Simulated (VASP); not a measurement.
Method: PBE GGA, VASP's PBE PAW potentials (set 64) (plane waves; VASP).

A VASP calculation is set up with these files.

**INCAR**
```
LWAVE=.False.
LMAXMIX=6   # l cut-off of mixed one-centre charges
GGA=PE
ISIF=2   # forces and stress, cell fixed
SIGMA=0.1   # width (eV)
ALGO=Normal
PREC=Accurate
NELM=100
SYSTEM=Yb
LCHARG=.False.
LREAL=.False.   # projection in real space or not
LASPH=.True.
ISMEAR=1
ENCUT=400
EDIFF=1E-6   # SCF stop (eV)
```

File POSCAR:
```
Yb
1.0
  0.0000000000   2.7040520000   2.8140830000
  2.8162870000   0.0000000000   2.8140830000
  2.8162870000   2.7040520000   0.0000000000
Yb
1
Direct
  0.0000000000   0.0000000000   0.0000000000
```

File KPOINTS:
```
Automatic mesh
0
Gamma
10 10 10
0 0 0
```

POTCAR, in this order: Yb_2 (PBE.64 set). Program: vasp_std.

The 4f electrons are frozen in the core of the lanthanide potential, so the filled 4f levels of divalent Yb are missing from the bands.

### Question
Predict the energy per atom (σ→0), band gap (on the k-mesh).

### Answer

```yaml
energy per atom (σ→0): -1.454 eV/atom
band gap (on the k-mesh): none (metal, semimetal or under 0.01 eV)
```

**OSZICAR**
```
...
DAV:   5    -0.144101875398E+01   -0.46794E-07   -0.46875E-07  3968   0.519E-03    0.729E+00
DAV:   6    -0.144941741182E+01   -0.83987E-02   -0.12915E-03  3528   0.333E-01    0.438E+00
DAV:   7    -0.145430048269E+01   -0.48831E-02   -0.28141E-03  3520   0.518E-01    0.544E-02
DAV:   8    -0.145432484896E+01   -0.24366E-04   -0.69551E-05  3064   0.808E-02    0.140E-02
DAV:   9    -0.145432884428E+01   -0.39953E-05   -0.68206E-06  4008   0.262E-02    0.374E-03
DAV:  10    -0.145432770897E+01    0.11353E-05   -0.29238E-06  2840   0.135E-02    0.321E-03
DAV:  11    -0.145432776843E+01   -0.59457E-07   -0.94710E-08  1704   0.277E-03
   1 F= -.14543278E+01 E0= -.14537816E+01  d E =-.163848E-02
```

The crystal is fcc Yb with its cell strained to face-centred orthorhombic (Fmmm). The cell was not relaxed at this level.
